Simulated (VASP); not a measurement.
# BaTiO3: structure and properties in VASP, part 3 of 7

Aim: relax BaTiO3 with r2SCAN, compute its properties on that cell and hold them against experiment. Left out of this account: 1 further run (core levels: core levels are not valid at this level). The start is a cell from a database of measured crystal structures.

VASP 6.6.1, plane waves and PAW; the level of theory is named at each step.

So far, gap on the k-mesh (eV): 2.37 in steps 2, 3 and 4. The relaxed cell has a = 3.987, c = 4.119 Å (conventional setting).

## (5) Band structure (r2SCAN)

Level of this step: r2SCAN; plane waves and PAW (Ba_sv, Ti_sv, O) (VASP).

Levels along the symmetry lines show where the bands peak and cross; KPOINTS_OPT computes them in the converged potential.

INCAR reads:

```
SYSTEM = BaTiO3
PREC = Accurate
ENCUT = 520
EDIFF = 1E-06
NELM = 100
ISMEAR = 0
SIGMA = 0.05
LREAL = .FALSE.
ALGO = Normal
METAGGA = R2SCAN
LASPH = .TRUE.
NBANDS = 35
LORBIT = 11
LWAVE = .FALSE.
LCHARG = .FALSE.
KPAR = 4
```

POSCAR reads:

```
BaTiO3
1.0
    3.9873869246      0.0000000000      0.0000000000
    0.0000000000      3.9873869246      0.0000000000
    0.0000000000      0.0000000000      4.1187101708
Ba Ti O
1 1 3
Direct
    0.0000000000      0.0000000000      0.0066704939
    0.5000000000      0.5000000000      0.5251820461
    0.5000000000      0.5000000000      0.9706868149
    0.5000000000      0.0000000000      0.4872303225
    0.0000000000      0.5000000000      0.4872303225
```

KPOINTS reads:

```
Automatic mesh
0
Gamma
5 5 5
0 0 0
```

KPOINTS_OPT reads:

```
Line mode
16
Line-mode
Reciprocal
  0.00000000   0.00000000   0.00000000 GAMMA
  0.00000000   0.50000000   0.00000000 X

  0.00000000   0.50000000   0.00000000 X
  0.50000000   0.50000000   0.00000000 M

  0.50000000   0.50000000   0.00000000 M
  0.00000000   0.00000000   0.00000000 GAMMA

  0.00000000   0.00000000   0.00000000 GAMMA
  0.00000000   0.00000000   0.50000000 Z

  0.00000000   0.00000000   0.50000000 Z
  0.00000000   0.50000000   0.50000000 R

  0.00000000   0.50000000   0.50000000 R
  0.50000000   0.50000000   0.50000000 A

  0.50000000   0.50000000   0.50000000 A
  0.00000000   0.00000000   0.50000000 Z

  0.00000000   0.50000000   0.00000000 X
  0.00000000   0.50000000   0.50000000 R

  0.50000000   0.50000000   0.00000000 M
  0.50000000   0.50000000   0.50000000 A
```

The projector-augmented-wave data sets are Ba_sv, Ti_sv and O (PBE family, release 64).

Run with:

```bash
$ mpirun -np 4 vasp_std
```

Log:

```text
[... set-up lines as in an earlier step ...]
 entering main loop
       N       E                     dE             d eps       ncg     rms          rms(c)
DAV:   1     0.371215649372E+03    0.37122E+03   -0.20283E+04  1260   0.127E+03
DAV:   2    -0.530386403047E+02   -0.42425E+03   -0.39384E+03  1379   0.362E+02
DAV:   3    -0.950168433182E+02   -0.41978E+02   -0.41316E+02  1795   0.112E+02
DAV:   4    -0.970126907194E+02   -0.19958E+01   -0.19832E+01  1885   0.200E+01
DAV:   5    -0.970566482331E+02   -0.43958E-01   -0.43941E-01  1645   0.257E+00    0.231E+01
DAV:   6    -0.737957437448E+02    0.23261E+02   -0.20655E+01  1473   0.552E+01    0.648E+00
DAV:   7    -0.742405000734E+02   -0.44476E+00   -0.27087E+00  1501   0.110E+01    0.530E+00
DAV:   8    -0.742516941004E+02   -0.11194E-01   -0.27073E-01  1822   0.443E+00    0.184E+00
DAV:   9    -0.742686045012E+02   -0.16910E-01   -0.11687E-01  1466   0.259E+00    0.661E-01
DAV:  10    -0.742699100255E+02   -0.13055E-02   -0.38541E-02  1686   0.114E+00    0.701E-01
DAV:  11    -0.742645470791E+02    0.53629E-02   -0.22241E-02  1466   0.130E+00    0.116E-01
DAV:  12    -0.742645770623E+02   -0.29983E-04   -0.12859E-03  1462   0.219E-01    0.121E-01
DAV:  13    -0.742643320191E+02    0.24504E-03   -0.68596E-04  1741   0.197E-01    0.223E-02
DAV:  14    -0.742643296518E+02    0.23673E-05   -0.44999E-05  1583   0.472E-02    0.820E-03
DAV:  15    -0.742643277347E+02    0.19172E-05   -0.75235E-06  1617   0.159E-02    0.506E-03
DAV:  16    -0.742643278854E+02   -0.15070E-06   -0.12886E-06   966   0.920E-03
   1 F= -.74264328E+02 E0= -.74264328E+02  d E =-.146586E-17
 Start KPOINTS_OPT (optional k-point list driver)
k-point batch [1-18\144]
       N       E                     dE             ncg
DAV:   1     0.133668600298E+03   -0.88229E+04     1260
DAV:   2    -0.707789864975E+04   -0.72116E+04     1383
DAV:   3    -0.779714355832E+04   -0.71924E+03     1716
DAV:   4    -0.782908186877E+04   -0.31938E+02     1840
DAV:   5    -0.782978658116E+04   -0.70471E+00     1504
DAV:   6    -0.782980327134E+04   -0.16690E-01     1575
DAV:   7    -0.782980390093E+04   -0.62959E-03     1522
DAV:   8    -0.782980392739E+04   -0.26460E-04     1380
DAV:   9    -0.782980392865E+04   -0.12626E-05     1248
DAV:  10    -0.782980392872E+04   -0.64342E-07     1086
[...]
k-point batch [127-144\144]
       N       E                     dE             ncg
DAV:   1     0.235166417784E+03   -0.25405E+05     1260
DAV:   2    -0.717210415742E+04   -0.74073E+04     1348
DAV:   3    -0.796171068681E+04   -0.78961E+03     1881
DAV:   4    -0.799759822903E+04   -0.35888E+02     1691
DAV:   5    -0.799859365298E+04   -0.99542E+00     1689
DAV:   6    -0.799860600571E+04   -0.12353E-01     1651
DAV:   7    -0.799860630727E+04   -0.30156E-03     1694
DAV:   8    -0.799860631703E+04   -0.97559E-05     1213
DAV:   9    -0.799860631748E+04   -0.44650E-06     1154
```

Run time: 2.1 min. Hardware: 4 MPI ranks of Intel Xeon Platinum 8488C (Sapphire Rapids), shared host; peak memory 0.84 GiB; 8.4 min of CPU time.

Parts of OUTCAR (step 5):

```text
   k-points           NKPTS =     18   k-points in BZ     NKDIM =     18   number of bands    NBANDS=     35

   NELECT =      40.0000    total number of electrons

 E-fermi :   3.6249

 k-point     1 :       0.0000    0.0000    0.0000
  band No.  band energies     occupation
    ...
     16       1.9702      2.00000
     17       2.2334      2.00000
     18       2.8274      2.00000
     19       3.0306      2.00000
     20       3.0306      2.00000
     21       5.6971      0.00000
     22       6.1323      0.00000
     23       6.1323      0.00000
     24       7.8038      0.00000
     25       7.9723      0.00000
    ...

  Total        0.0146273      0.0146273      0.0176877      0.0000000     -0.0000000      0.0000000
  in kB        0.3578802      0.3578802      0.4327581      0.0000000     -0.0000000      0.0000000
  external PRESSURE =       0.3828395 kB  Pullay stress =       0.0000000 kB

 POSITION                                       TOTAL-FORCE (eV/Angst)
 -----------------------------------------------------------------------------------
      0.00000      0.00000      0.02747        -0.000000      0.000000      0.008196
      1.99369      1.99369      2.16307        -0.000000     -0.000000     -0.002165
      1.99369      1.99369      3.99798        -0.000000     -0.000000     -0.004248
      1.99369      0.00000      2.00676        -0.000000      0.000000     -0.000892
      0.00000      1.99369      2.00676         0.000000      0.000000     -0.000892
 -----------------------------------------------------------------------------------
    total drift:                                0.000000      0.000000      0.012883

  FREE ENERGIE OF THE ION-ELECTRON SYSTEM (eV)
  ---------------------------------------------------
  free  energy   TOTEN  =       -74.2643278854 eV

  energy  without entropy=      -74.2643278854  energy(sigma->0) =      -74.26432789

[... 8 parts as in an earlier step ...]

[... 8 further parts left out ...]
```

Numbers from this step:

```
SCF cycles                        : 16
bands                             : 35
Fermi energy                      : 3.625 eV
pressure                          : 0.03828 GPa
least gap on mesh and path        : 2.178 eV
least direct gap on mesh and path : 2.666 eV
valence top at k                  : 0.5, 0.5, 0.5
```

The electronic bands at the labelled points (eV, zero at the valence-band top; v1 is the highest filled band, c1 the lowest empty one):

```csv
point,v4,v3,v2,v1,c1,c2,c3,c4
Γ,-1.29,-0.69,-0.49,-0.49,2.18,2.61,2.61,4.28
0.47 of the way,-1.55,-1.28,-0.93,-0.82,2.64,3.02,3.05,4.41
X,-1.93,-1.71,-1.36,-1.18,2.71,3.84,3.92,4.36
0.53 of the way,-1.87,-1.51,-1.22,-0.47,3.23,3.93,4.04,4.82
M,-2.00,-1.12,-1.12,-0.07,3.94,3.94,4.33,4.72
0.53 of the way,-2.13,-1.23,-1.00,-0.59,2.94,3.19,3.37,4.83
Γ,-1.29,-0.69,-0.49,-0.49,2.18,2.61,2.61,4.28
0.47 of the way,-1.63,-1.39,-0.61,-0.61,2.24,3.18,3.18,4.28
Z,-2.03,-2.00,-0.76,-0.76,2.31,3.84,3.84,4.28
0.53 of the way,-1.49,-1.42,-1.18,-0.72,3.23,3.84,3.89,5.00
R,-1.87,-1.09,-1.04,-0.39,3.85,3.88,4.20,5.15
0.47 of the way,-2.63,-0.81,-0.61,-0.36,4.03,4.13,4.31,6.40
A,-2.59,-0.31,-0.31,0.00,4.44,4.44,4.52,6.81
0.53 of the way,-2.19,-0.95,-0.92,-0.80,3.52,3.91,3.96,6.07
Z,-2.03,-2.00,-0.76,-0.76,2.31,3.84,3.84,4.28
jump to X,-1.93,-1.71,-1.36,-1.18,2.71,3.84,3.92,4.36
0.47 of the way,-1.62,-1.57,-1.38,-0.84,3.23,3.86,3.98,4.95
R,-1.87,-1.09,-1.04,-0.39,3.85,3.88,4.20,5.15
jump to M,-2.00,-1.12,-1.12,-0.07,3.94,3.94,4.33,4.72
0.47 of the way,-2.71,-0.84,-0.84,-0.04,4.15,4.15,4.41,5.94
A,-2.59,-0.31,-0.31,0.00,4.44,4.44,4.52,6.81
```

Of the projections kept (Ba, Ti, O), the largest for each band there; the rest of the weight can lie on other orbitals:

```csv
point,v4,v3,v2,v1,c1,c2,c3,c4
Γ,O 0.98,O 0.86,O 0.91,O 0.91,Ti 0.97,Ti 0.86,Ti 0.86,Ti 0.94
X,O 0.74,O 0.84,O 0.83,O 0.87,Ti 0.91,Ti 0.82,Ti 0.82,Ti 0.92
M,O 0.85,O 0.89,O 0.89,O 0.98,Ti 0.83,Ti 0.83,Ti 0.88,Ti 0.90
Γ,O 0.98,O 0.86,O 0.91,O 0.91,Ti 0.97,Ti 0.86,Ti 0.86,Ti 0.94
Z,O 0.92,O 0.87,O 0.94,O 0.94,Ti 1.00,Ti 0.83,Ti 0.83,Ti 0.95
R,O 0.86,O 0.89,O 0.90,O 0.97,Ti 0.84,Ti 0.83,Ti 0.87,Ti 0.88
```

The path lowers the gap by 0.19 eV against the mesh alone, so a band edge lies off the mesh.

On this path the gap is indirect, 2.18 eV, with the valence top at A and the conduction bottom at Γ. The least direct gap is 2.67 eV.

## (6) Total and projected DOS (r2SCAN)

Here the states are counted by energy and projected on the atoms. The mesh is finer than in the run before.

Changes to INCAR since step 5:

```diff
@@ -5,3 +5,3 @@
 NELM = 100
-ISMEAR = 0
+ISMEAR = -5
 SIGMA = 0.05
@@ -16 +16,2 @@
 KPAR = 4
+NEDOS = 2001
```

POSCAR is that of step 5.

KPOINTS reads:

```
Automatic mesh
0
Gamma
7 7 7
0 0 0
```

Run with:

```bash
$ mpirun -np 4 vasp_std
```

Log:

```text
[... set-up lines as in an earlier step ...]
 entering main loop
       N       E                     dE             d eps       ncg     rms          rms(c)
DAV:   1     0.373687516745E+03    0.37369E+03   -0.20391E+04  2800   0.127E+03
DAV:   2    -0.521440092765E+02   -0.42583E+03   -0.39721E+03  3066   0.365E+02
DAV:   3    -0.949122960877E+02   -0.42768E+02   -0.42065E+02  3950   0.114E+02
DAV:   4    -0.970060382668E+02   -0.20937E+01   -0.20824E+01  4119   0.204E+01
DAV:   5    -0.970561604999E+02   -0.50122E-01   -0.50086E-01  3617   0.277E+00    0.231E+01
DAV:   6    -0.737940458925E+02    0.23262E+02   -0.20781E+01  3298   0.554E+01    0.647E+00
DAV:   7    -0.742405005092E+02   -0.44645E+00   -0.27380E+00  3260   0.110E+01    0.530E+00
DAV:   8    -0.742524101741E+02   -0.11910E-01   -0.27501E-01  4039   0.445E+00    0.184E+00
DAV:   9    -0.742691832297E+02   -0.16773E-01   -0.11595E-01  3268   0.259E+00    0.663E-01
DAV:  10    -0.742702834906E+02   -0.11003E-02   -0.38355E-02  3654   0.113E+00    0.694E-01
DAV:  11    -0.742650801048E+02    0.52034E-02   -0.22337E-02  3285   0.130E+00    0.118E-01
DAV:  12    -0.742650884818E+02   -0.83770E-05   -0.12444E-03  3195   0.218E-01    0.120E-01
DAV:  13    -0.742648472219E+02    0.24126E-03   -0.69766E-04  3849   0.197E-01    0.226E-02
DAV:  14    -0.742648451514E+02    0.20705E-05   -0.46014E-05  3413   0.478E-02    0.973E-03
DAV:  15    -0.742648429130E+02    0.22384E-05   -0.10036E-05  3672   0.185E-02    0.557E-03
DAV:  16    -0.742648430157E+02   -0.10265E-06   -0.16034E-06  2501   0.102E-02
   1 F= -.74264843E+02 E0= -.74264843E+02  d E =0.000000E+00
```

The job ended after 59 s (4 MPI ranks; peak memory 0.93 GiB; 3.9 min of CPU time).

OUTCAR, selected parts (step 6):

```text
   k-points           NKPTS =     40   k-points in BZ     NKDIM =     40   number of bands    NBANDS=     35

   NELECT =      40.0000    total number of electrons

 E-fermi :   3.4267

 k-point     1 :       0.0000    0.0000    0.0000
  band No.  band energies     occupation
    ...
     16       1.9697      2.00000
     17       2.2337      2.00000
     18       2.8273      2.00000
     19       3.0308      2.00000
     20       3.0308      2.00000
     21       5.6976      0.00000
     22       6.1326      0.00000
     23       6.1326      0.00000
     24       7.8044      0.00000
     25       7.9722      0.00000
    ...

  Total        0.0177571      0.0177571      0.0127906      0.0000000      0.0000000      0.0000000
  in kB        0.4344554      0.4344554      0.3129429      0.0000000      0.0000000      0.0000000
  external PRESSURE =       0.3939512 kB  Pullay stress =       0.0000000 kB

 POSITION                                       TOTAL-FORCE (eV/Angst)
 -----------------------------------------------------------------------------------
      0.00000      0.00000      0.02747        -0.000000      0.000000      0.007950
      1.99369      1.99369      2.16307        -0.000000     -0.000000     -0.010396
      1.99369      1.99369      3.99798        -0.000000      0.000000     -0.002664
      1.99369      0.00000      2.00676        -0.000000      0.000000      0.002555
      0.00000      1.99369      2.00676         0.000000     -0.000000      0.002555
 -----------------------------------------------------------------------------------
    total drift:                                0.000000      0.000000      0.012895

  FREE ENERGIE OF THE ION-ELECTRON SYSTEM (eV)
  ---------------------------------------------------
  free  energy   TOTEN  =       -74.2648430157 eV

  energy  without entropy=      -74.2648430157  energy(sigma->0) =      -74.26484302

[... 6 parts as in an earlier step ...]

[... 10 further parts left out ...]
```

This step gave:

```yaml
irreducible_k_points: 40
free_energy_toten: -74.2648 eV
fermi_energy: 3.427 eV
pressure: 0.03940 GPa
valence_top_at_k: 0.4286, 0.4286, 0.4286
gap_on_the_k_mesh: 2.288 eV
```

The density of states has structure finer than the step of the table below, so its rows give means over 0.5 eV, whole bins alone (the curve runs from -12.0 to 7.89 eV). Peaks (eV: height): total -10.37: 13.1, -10.11: 10.2, -2.78: 9.49, -2.52: 10.5; O p -3.29: 2.65, -2.78: 5.01, -2.52: 5.19, -1.07: 5.29; Ti d -2.52: 1.18, 3.96: 6.12, 5.24: 1.36; Ba p -10.37: 11.4, -10.11: 9.21; Ba d -2.78: 0.268, -2.52: 0.231.

States under -12.0 eV and over 7.9 eV are left out. Table of density of states by energy, zero at the valence-band top; means over each step; 7 of 8 lines; values in states/eV/cell:

```csv
energy (eV),total,O p,Ti d,Ba p,Ba d,Ti p,Ti s
-11.5,0,0,0,0,0,0,0
-11.0,0.546,0.0159,0.00270,0.449,3.0e-4,1.3e-4,1.8e-5
-10.5,6.89,0.126,0.0192,5.94,0.00303,0.00267,5.2e-4
-10.0,4.56,0.0371,0.00726,4.08,8.3e-4,0.00194,7.6e-4
-9.5,0,0,0,0,0,0,0
-9.0,0,0,0,0,0,0,0
-8.5,0,0,0,0,0,0,0
-8.0,0,0,0,0,0,0,0
-7.5,0,0,0,0,0,0,0
-7.0,0,0,0,0,0,0,0
-6.5,0,0,0,0,0,0,0
-6.0,0,0,0,0,0,0,0
-5.5,0,0,0,0,0,0,0
-5.0,0,0,0,0,0,0,0
-4.5,0.283,0.148,0.0275,2.2e-4,0.00174,0.00255,0.0302
-4.0,3.17,1.62,0.532,0.0118,0.0247,0.0434,0.170
-3.5,4.10,2.08,0.760,0.0416,0.0411,0.0862,0.0452
-3.0,4.97,2.60,0.562,0.109,0.0926,0.173,0.0326
-2.5,6.57,3.39,0.634,0.293,0.153,0.145,0.0190
-2.0,3.37,1.91,0.274,0.0721,0.0600,0.0605,0.0227
-1.5,2.14,1.32,0.0890,0.0256,0.0387,0.0269,0.0117
-1.0,6.64,4.38,0.168,0.130,0.0952,0.0454,0.0116
-0.5,4.21,2.93,0.0660,0.0612,0.0459,0.0141,0.00166
0.0,0.522,0.383,0.00118,0.00144,0.00478,3.7e-4,0
0.5,0,0,0,0,0,0,0
1.0,0,0,0,0,0,0,0
1.5,0,0,0,0,0,0,0
2.0,0,0,0,0,0,0,0
2.5,0.285,0.0144,0.223,5.7e-5,0.00405,1.4e-4,3.5e-5
3.0,1.87,0.152,1.42,0.00115,0.0226,0.00307,7.6e-4
3.5,3.26,0.353,2.47,0.00325,0.0325,0.00429,0.00141
4.0,5.49,0.668,4.20,0.00860,0.0588,0.00550,0.00146
4.5,1.43,0.149,1.13,0.00332,0.0121,0.00461,9.7e-4
5.0,1.52,0.126,1.19,3.5e-4,0.00435,0.0240,0.0114
5.5,1.38,0.147,1.01,3.8e-4,0.0241,0.0241,0.0142
6.0,1.21,0.155,0.715,9.4e-4,0.110,0.0221,0.0114
6.5,1.74,0.252,0.881,0.00220,0.233,0.0299,0.0168
7.0,1.93,0.309,0.769,0.00344,0.396,0.0280,0.00856
7.5,2.31,0.365,0.620,0.00529,0.708,0.0227,0.00238
```

The gap on this mesh is 2.29 eV, over the 2.18 eV of the band run, since this mesh misses a band edge. In the top eV of the valence band the largest shares in the PAW spheres are O p 68 %. The rest lies in smaller channels or between the spheres.

[end of part 3 of 7]

[Lines on the potential files, build, host, timing and source positions are cut from VASP's logs without a mark.]

[Logs are printed without paths, hosts, clocks, repeated set-up lines and the standing remarks that a program may print on its own settings, such as how far it seeks lower states.]

[Hosts, paths, dates, database ids (printed as entryN), source tags and the programs' standing remarks are cut or masked in the printed files.]

[A measured line is paired with the nearest computed mode of its activity, which favours agreement.]

[In band tables of VASP the shares of atoms and orbitals are scaled to a sum of 1 inside the atoms' spheres.]
